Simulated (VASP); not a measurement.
# ZrGaSe in VASP: notebook

One slab, ZrGaSe, is run at these levels: PBE; tasks: single point.

Everything below comes from runs of VASP 6.6.1. Logs are shortened: lines on timing, memory, paths and dates and some standing lists are left out, and cuts for length are marked.

## 1. Starting point

The cell holds a slab with vacuum, 6 atoms: a = 3.578 Å, b = 3.573 Å, c = 23.408 Å, α = 90.00°, β = 90.00°, γ = 89.74°.

The cell was built by a generator and needn't be a form met in nature.

## 2. Single point, PBE

The input, INCAR:

```
SYSTEM = ZrGaSe
  PREC = Accurate
  ENCUT = 520
  EDIFF = 1E-7
  ISMEAR = 1
  SIGMA = 0.15
  LREAL = .FALSE.
  LASPH = .TRUE.
  NELM = 100
  ALGO = Normal
  ISIF = 2
  LWAVE = .FALSE.
  LCHARG = .FALSE.
  GGA = PE
  NBANDS = 40
```

The input, KPOINTS:

```
Automatic mesh
0
G
  4 4 1
  0 0 0
```

The input, POSCAR:

```
ZrGaSe
1.0
    3.5782420000      0.0000000000      0.0000000000
    0.0161640000      3.5733640000      0.0000000000
    0.0000000000      0.0000000000     23.4084758200
Ga Se Zr
2 2 2
Direct
    0.9341407126      0.9960076835      0.6428821387
    0.4990437690      0.5300436787      0.6273549424
    0.4734426064      0.9422656074      0.5034830158
    0.9967576072      0.5191206381      0.4057601645
    0.5134236117      0.0828426659      0.3593548365
    0.9891901851      0.4388229131      0.5481078776
```

Potentials or basis: VASP PAW PBE potentials, release 64 (Ga_d, Se, Zr_sv).

Launch:

```console
> cat potpaw_PBE.64/Ga_d/POTCAR potpaw_PBE.64/Se/POTCAR potpaw_PBE.64/Zr_sv/POTCAR > POTCAR
> mpirun -np 1 vasp_std > vasp.out
```

OUTCAR:

```text
SYSTEM = ZrGaSe
   PREC = Accurate
   ENCUT = 520
   EDIFF = 1E-7
   ISMEAR = 1
   LREAL = .FALSE.
   LASPH = .TRUE.
   NELM = 100
   ISIF = 2
   GGA = PE

 ion  position               nearest neighbor table
   1  0.934  0.996  0.643-   2 2.31   2 2.48   2 2.64   6 2.73   2 2.81   6 2.99
   2  0.499  0.530  0.627-   1 2.31   1 2.48   6 2.57   6 2.62   1 2.64   1 2.81
   3  0.473  0.942  0.503-   6 2.69   6 2.71   6 2.77   6 2.78
   4  0.997  0.519  0.406-   5 2.57   5 2.65   5 2.86   5 2.95   6 3.34
   5  0.513  0.083  0.359-   4 2.57   4 2.65   4 2.86   4 2.95
   6  0.989  0.439  0.548-   2 2.57   2 2.62   3 2.69   3 2.71   1 2.73   3 2.77   3 2.78   1 2.99
                             4 3.34

  LATTYP: Found a simple monoclinic cell.
 ALAT       =     3.5734005585
 B/A-ratio  =     6.5507561878
 C/A-ratio  =     1.0013548555
 COS(beta)  =    -0.0045234224

  Lattice vectors:

 A1 = (   0.0161640000,   3.5733640000,   0.0000000000)
 A2 = (   0.0000000000,   0.0000000000, -23.4084758200)
 A3 = (  -3.5782420000,   0.0000000000,   0.0000000000)

Analysis of symmetry for initial positions (statically):
=====================================================================
 Subroutine PRICEL returns:
 Original cell was already a primitive cell.

 Routine SETGRP: Setting up the symmetry group for a
 simple monoclinic supercell.

 Subroutine GETGRP returns: Found  1 space group operations
 (whereof  1 operations were pure point group operations)
 out of a pool of  4 trial point group operations.

The static configuration has the point symmetry C_1 .

Analysis of symmetry for dynamics (positions and initial velocities):
=====================================================================
 Subroutine PRICEL returns:
 Original cell was already a primitive cell.

 Routine SETGRP: Setting up the symmetry group for a
 simple monoclinic supercell.

 Subroutine GETGRP returns: Found  1 space group operations
 (whereof  1 operations were pure point group operations)
 out of a pool of  4 trial point group operations.

The dynamic configuration has the point symmetry C_1 .

 Subroutine INISYM returns: Found  1 space group operations
 (whereof  1 operations are pure point group operations),
 and found     1 'primitive' translations

----------------------------------------------------------------------------------------

                                     Primitive cell

  volume of cell :     299.3092

  direct lattice vectors                    reciprocal lattice vectors
     3.578242000  0.000000000  0.000000000     0.279466844 -0.001264160  0.000000000
     0.016164000  3.573364000  0.000000000     0.000000000  0.279848345  0.000000000
     0.000000000  0.000000000 23.408475820     0.000000000  0.000000000  0.042719569

  length of vectors
     3.578242000  3.573400558 23.408475820     0.279469704  0.279848345  0.042719569

  position of ions in fractional coordinates (direct lattice)
     0.934140713  0.996007683  0.642882139
     0.499043769  0.530043679  0.627354942
     0.473442606  0.942265607  0.503483016
     0.996757607  0.519120638  0.405760165
     0.513423612  0.082842666  0.359354837
     0.989190185  0.438822913  0.548107878

  ion indices of the primitive-cell ions
   primitive index   ion index
                 1           1
                 2           2
                 3           3
                 4           4
                 5           5
                 6           6

----------------------------------------------------------------------------------------

 KPOINTS: Automatic mesh

Automatic generation of k-mesh.
 Grid dimensions read from file:
 generate k-points for:    4    4    1

 Generating k-lattice:

  Cartesian coordinates                     Fractional coordinates (reciprocal lattice)
     0.069866711 -0.000316040  0.000000000     0.250000000  0.000000000  0.000000000
     0.000000000  0.069962086  0.000000000     0.000000000  0.250000000  0.000000000
     0.000000000  0.000000000  0.042719569     0.000000000  0.000000000  1.000000000

  Length of vectors
     0.069867426  0.069962086  0.042719569

  Shift w.r.t. Gamma in fractional coordinates (k-lattice)
     0.000000000  0.000000000  0.000000000

 Subroutine IBZKPT returns following result:
 ===========================================

 Found     10 irreducible k-points:

 Following reciprocal coordinates:
            Coordinates               Weight
  0.000000  0.000000  0.000000      1.000000
  0.250000  0.000000  0.000000      2.000000
  0.500000  0.000000  0.000000      1.000000
  0.000000  0.250000  0.000000      2.000000
  0.250000  0.250000  0.000000      2.000000
  0.500000  0.250000  0.000000      2.000000
 -0.250000  0.250000  0.000000      2.000000
  0.000000  0.500000  0.000000      1.000000
  0.250000  0.500000  0.000000      2.000000
  0.500000  0.500000  0.000000      1.000000
   k-points           NKPTS =     10   k-points in BZ     NKDIM =     10   number of bands    NBANDS=     40
   number of dos      NEDOS =    301   number of ions     NIONS =      6
   total plane-waves  NPLWV = 141120
   dimension x,y,z NGX =    28 NGY =   28 NGZ =  180
   dimension x,y,z NGXF=    56 NGYF=   56 NGZF=  360
   ions per type =               2   2   2
   NGX,Y,Z   is equivalent  to a cutoff of  13.01, 13.03, 12.78 a.u.
   NGXF,Y,Z  is equivalent  to a cutoff of  26.02, 26.05, 25.57 a.u.
 SYSTEM =  ZrGaSe
   PREC   = accura    normal or accurate (medium, high low for compatibility)
   ISTART =      0    job   : 0-new  1-cont  2-samecut
   ICHARG =      2    charge: 1-file 2-atom 10-const
   ISPIN  =      1    spin polarized calculation?
   LNONCOLLINEAR =      F non collinear calculations
   LSORBIT =      F    spin-orbit coupling
   LASPH  =      T    aspherical Exc in radial PAW
   ENCUT  =  520.0 eV  38.22 Ry    6.18 a.u.   6.65  6.64 43.52*2*pi/ulx,y,z
   NELM   =    100;   NELMIN=  2; NELMDL= -5     # of ELM steps
   EDIFF  = 0.1E-06   stopping-criterion for ELM
   LREAL  =      F    real-space projection
   EDIFFG = 0.1E-05   stopping-criterion for IOM
   NSW    =      0    number of steps for IOM
   IBRION =     -1    ionic relax: 0-MD 1-quasi-New 2-CG
   NFREE  =      0    steps in history (QN), initial steepest desc. (CG)
   ISIF   =      2    stress and relaxation
   ISYM   =      2    0-nonsym 1-usesym 2-fastsym
   POTIM  = 0.5000    time-step for ionic-motion
   TEBEG  =    0.0;   TEEND  =   0.0 temperature during run
   PSTRESS=    0.0 pullay stress
   NELECT =      62.0000    total number of electrons
   NUPDOWN=      -1.0000    fix difference up-down
   EMIN   =  10.00;   EMAX   =-10.00  energy-range for DOS
   EFERMI =   0.00;   METHOD = LEGACY
   ISMEAR =     1;   SIGMA  =   0.15  broadening in eV -4-tet -1-fermi 0-gaus
   EFERMI_NEDOS =   21; number of points for ismear=-14 and -15
   IALGO  =     38    algorithm
   IMIX   =      4    mixing-type and parameters
     AMIX     =   0.40;   BMIX     =  1.00
     AMIX_MAG =   1.60;   BMIX_MAG =  1.00
  volume/ion in A,a.u.               =      49.88       336.64
  Fermi-wavevector in a.u.,A,eV,Ry     =   0.968647  1.830477 12.766023  0.938276
  Thomas-Fermi vector in A             =   2.098633
   LORBIT       =      0    0 simple, 1 ext, 2 COOP (PROOUT), +10 PAW based schemes
   GGA     = PE    functional components
   LHFCALC =     F    Hartree Fock is set to
   AEXX    =    0.0000 exact exchange contribution
   IVDW    =     0    specifies the selected vdW correction
   LEPSILON=     F    determine dielectric tensor
   LRPA    =     F    only Hartree local field effects (RPA)
 non-spin polarized calculation
 Methfessel and Paxton  Order N= 1 SIGMA  =   0.15
  energy-cutoff  :      520.00
  volume of cell :      299.31
 maximum number of plane-waves:      8087
 NGX is ok and might be reduce to    28
   NGX = 13   NGY = 13   NGZ = 87

 number of electron      62.0000005 magnetization

 Free energy of the ion-electron system (eV)
  ---------------------------------------------------
  ext. energy  EPLUGINS =         0.00000000
  ---------------------------------------------------
  free energy    TOTEN  =       -31.22510660 eV

  energy without entropy =      -31.22535002  energy(sigma->0) =      -31.22518774

 E-fermi :   0.5946     XC(G=0):  -5.0980

 val. band max:        0.5905340013   @ k =   0.2500   0.5000   0.0000
 cond. band min:       0.6509885871   @ k =   0.2500   0.2500   0.0000
 fundamental gap:      0.0604545858
 Fermi energy:         0.5946041208

 k-point     1 :       0.0000    0.0000    0.0000
  band No.  band energies     occupation
      1     -49.3083      2.00000
      2     -48.4349      2.00000
      3     -27.4857      2.00000
      4     -27.2071      2.00000
      5     -27.1936      2.00000
      6     -26.6380      2.00000
[... 32 lines left out ...]
     39       3.2760     -0.00000
     40       3.4411     -0.00000

 k-point     2 :       0.2500    0.0000    0.0000
  band No.  band energies     occupation
      1     -49.3019      2.00000
      2     -48.4278      2.00000
      3     -27.4733      2.00000
      4     -27.3186      2.00000
      5     -27.1808      2.00000
      6     -26.6299      2.00000
[... 32 lines left out ...]
     39       3.5550     -0.00000
     40       4.2454      0.00000

 k-point     3 :       0.5000    0.0000    0.0000
  band No.  band energies     occupation
      1     -49.2955      2.00000
      2     -48.4206      2.00000
      3     -27.4592      2.00000
      4     -27.4282      2.00000
      5     -27.1689      2.00000
      6     -26.7091      2.00000
[... 251 lines left out ...]
  band No.  band energies     occupation
      1     -49.2895      2.00000
      2     -48.4142      2.00000
      3     -27.4500      2.00000
      4     -27.3841      2.00000
      5     -27.2837      2.00000
      6     -26.6723      2.00000
[... 32 lines left out ...]
     39       4.0322      0.00000
     40       4.1916      0.00000

 k-point    10 :       0.5000    0.5000    0.0000
  band No.  band energies     occupation
      1     -49.2833      2.00000
      2     -48.4073      2.00000
      3     -27.4389      2.00000
      4     -27.3834      2.00000
      5     -27.3593      2.00000
      6     -26.6553      2.00000
[... 32 lines left out ...]
     39       4.2267      0.00000
     40       4.3137      0.00000

------------------------ aborting loop because EDIFF is reached ----------------------------------------

  FORCE on cell =-STRESS in cart. coord.  units (eV):
  Direction    XX          YY          ZZ          XY          YZ          ZX
  --------------------------------------------------------------------------------------
  -------------------------------------------------------------------------------------
  Total        6.9478641      2.7468931      5.5424481      0.9713974      2.3161246     -0.0351484
  in kB       37.1913372     14.7038895     29.6682628      5.1998093     12.3980221     -0.1881464
  external PRESSURE =      27.1878298 kB  Pullay stress =       0.0000000 kB

 VOLUME and BASIS-vectors are now :
 -----------------------------------------------------------------------------
  energy-cutoff  :      520.00
  volume of cell :      299.31
      direct lattice vectors                 reciprocal lattice vectors
     3.578242000  0.000000000  0.000000000     0.279466844 -0.001264160  0.000000000
     0.016164000  3.573364000  0.000000000     0.000000000  0.279848345  0.000000000
     0.000000000  0.000000000 23.408475820     0.000000000  0.000000000  0.042719569

 POSITION                                       TOTAL-FORCE (eV/Angst)
 -----------------------------------------------------------------------------------
      3.35868      3.55910     15.04889         1.347375      0.137487      0.671957
      1.79427      1.89404     14.68542        -1.723506     -0.159396      2.038834
      1.70932      3.36706     11.78577         0.472014      0.011187     -0.364702
      3.57503      1.85501      9.49823         0.247906      0.865461     -0.396884
      1.83849      0.29603      8.41195        -0.337447     -1.178395      0.319432
      3.54665      1.56807     12.83037        -0.006342      0.323656     -2.268636
 -----------------------------------------------------------------------------------
    total drift:                               -0.000410      0.001104     -0.000477

  FREE ENERGIE OF THE ION-ELECTRON SYSTEM (eV)
  ---------------------------------------------------
  free  energy   TOTEN  =       -31.2251066022 eV

  energy  without entropy=      -31.2253500236  energy(sigma->0) =      -31.22518774
```

Wall time 3.4 min (1 thread of Intel Xeon Platinum 8488C (Sapphire Rapids), shared host); peak memory 0.4 GiB.

What came out:

```yaml
Free_energy: -31.2251 eV
Largest_force: 2.674 eV/Å
Band_gap_on_the_k_mesh: none (metal or under the smearing width)
```

Forces on the atoms (eV/Å):
```
Ga   1.347  0.137  0.672
Ga  -1.724 -0.159  2.039
Se   0.472  0.011 -0.365
Se   0.248  0.865 -0.397
Zr  -0.337 -1.178  0.319
Zr  -0.006  0.324 -2.269
```

Levels at points of the mesh, in eV from the Fermi level:
```csv
k point,band 27,band 28,band 29,band 30,band 31,band 32,band 33,band 34,band 35,band 36
"(0.00, 0.00, 0.00)",-2.09,-1.86,-1.36,-1.19,-0.37,-0.22,-0.07,1.35,1.58,1.86
"(0.50, 0.00, 0.00)",-3.09,-2.88,-0.77,-0.50,0.40,0.60,0.85,1.00,1.07,1.57
"(0.00, 0.50, 0.00)",-3.06,-2.86,-0.79,-0.36,0.25,0.49,0.80,1.07,1.24,1.57
"(0.50, 0.50, 0.00)",-3.92,-3.72,-3.35,-2.36,0.67,0.76,0.78,0.83,1.10,2.12
```

Caveat: the k mesh is coarse (spacing up to 0.44 Å⁻¹), so the values aren't converged.

(Part 1 of 2 ends here.)
